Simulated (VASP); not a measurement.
The cell holds one Tc (hcp) (0 0 0 1) slab, with vacuum along c, ions free to move until forces fall under 0.03 eV/Å, no reconstruction beyond this cell, dipole correction on.

Input:

```yaml
crystal:
  lattice:
    - [2.74739, 0.00000, 0.00000]
    - [-1.37369, 2.37931, 0.00000]
    - [0.00000, 0.00000, 28.24313]
  atoms:
    - { symbol: Tc, position: [0.66667, 0.33333, 0.38002] }
    - { symbol: Tc, position: [0.33333, 0.66667, 0.30775] }
    - { symbol: Tc, position: [0.66667, 0.33333, 0.53726] }
    - { symbol: Tc, position: [0.33333, 0.66667, 0.46274] }
    - { symbol: Tc, position: [0.66667, 0.33333, 0.69225] }
    - { symbol: Tc, position: [0.33333, 0.66667, 0.61998] }
```

Method: PBE GGA, VASP's PBE PAW potentials (set 64) (plane waves; VASP 6.6.1). Run with 400 eV cut-off, 12×12×1 Γ-centred mesh, first-order Methfessel-Paxton smearing of 0.10 eV, potentials Tc_pv.

Slab and bulk use different k-meshes, so the surface energy is good to a few per cent at best.

Q: Predict its surface energy, work function, band gap (on the k-mesh).

A: 
The surface energy is 2.23 J/m². The work function is 4.61 eV. The band gap (on the k-mesh) comes out as none (metal, semimetal or under 0.01 eV).

The cell is a thin slab with vacuum, built from Tc (hcp): (001) face.
